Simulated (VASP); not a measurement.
A convergence study with VASP on FeAl (CsCl type): a few settings are varied, all else stays as given below, so the limit is that of these other settings. The cell's lengths are 1 % over those of the tabulated start and one atom is moved, so it is off equilibrium.

```xyz
2
Lattice="2.9391 0.0000 0.0000 0.0000 2.9391 0.0000 0.0000 0.0000 2.9391" Properties=species:S:1:pos:R:3 pbc="T T T"
Al     1.4695     1.4695     1.4695
Fe     0.0606     0.0000     0.0000
```

Method: PBE GGA, VASP's PBE PAW potentials (set 64) (plane waves; VASP). The last row used: 550 eV cut-off, 10×10×10 Γ-centred mesh, first-order Methfessel-Paxton smearing of 0.10 eV, potentials Al Fe.

```
setting                      E (eV/atom)  pressure (GPa)  largest force (eV/Å)  electronic steps
---------------------------  -----------  --------------  --------------------  ----------------
ALGO = Normal, EDIFF = 1E-2      -6.2688          -10.80                 0.384                10
ALGO = Normal, EDIFF = 1E-3      -6.2688          -10.65                 0.385                10
ALGO = Normal, EDIFF = 1E-4      -6.2688          -11.09                 0.382                11
ALGO = Normal, EDIFF = 1E-5      -6.2688          -10.94                 0.381                12
ALGO = Normal, EDIFF = 1E-6      -6.2688          -10.95                 0.381                12
ALGO = Normal, EDIFF = 1E-7      -6.2688          -11.03                 0.381                14
ALGO = Normal, EDIFF = 1E-8      -6.2688          -11.04                 0.381                15
ALGO = Normal, EDIFF = 1E-9      -6.2688          -11.04                 0.381                15
ALGO = Fast, EDIFF = 1E-2        -6.2718          -35.15                 0.387                 9
ALGO = Fast, EDIFF = 1E-3        -6.2688           -8.31                 0.381                11
ALGO = Fast, EDIFF = 1E-4        -6.2688          -11.60                 0.382                12
ALGO = Fast, EDIFF = 1E-5        -6.2688          -10.32                 0.381                16
ALGO = Fast, EDIFF = 1E-6        -6.2688          -10.49                 0.381                16
ALGO = Fast, EDIFF = 1E-7        -6.2688          -11.04                 0.381                21
ALGO = Fast, EDIFF = 1E-8        -6.2688          -11.04                 0.381                23
ALGO = Fast, EDIFF = 1E-9        -6.2688          -11.04                 0.381                26
ALGO = All, EDIFF = 1E-2         -6.2678          -10.65                 0.389                11
ALGO = All, EDIFF = 1E-3         -6.2687          -10.99                 0.383                13
ALGO = All, EDIFF = 1E-4         -6.2688          -10.76                 0.382                14
ALGO = All, EDIFF = 1E-5         -6.2688          -11.10                 0.381                16
ALGO = All, EDIFF = 1E-6         -6.2688          -11.03                 0.381                18
ALGO = All, EDIFF = 1E-7         -6.2688          -11.05                 0.381                20
ALGO = All, EDIFF = 1E-8         -6.2688          -11.04                 0.381                23
ALGO = All, EDIFF = 1E-9         -6.2688          -11.04                 0.381                25
```

Left out are rungs that failed or repeat a setting and relaxations that didn't move; long series are thinned to 24 rows.

The compound is FeAl in the CsCl type structure. The cell was not relaxed at this level, it is distorted from the ideal structure. The run is not spin-polarised, so no magnetic state was tried. The electron count is odd and the run is not spin-polarised, which forces a metal.
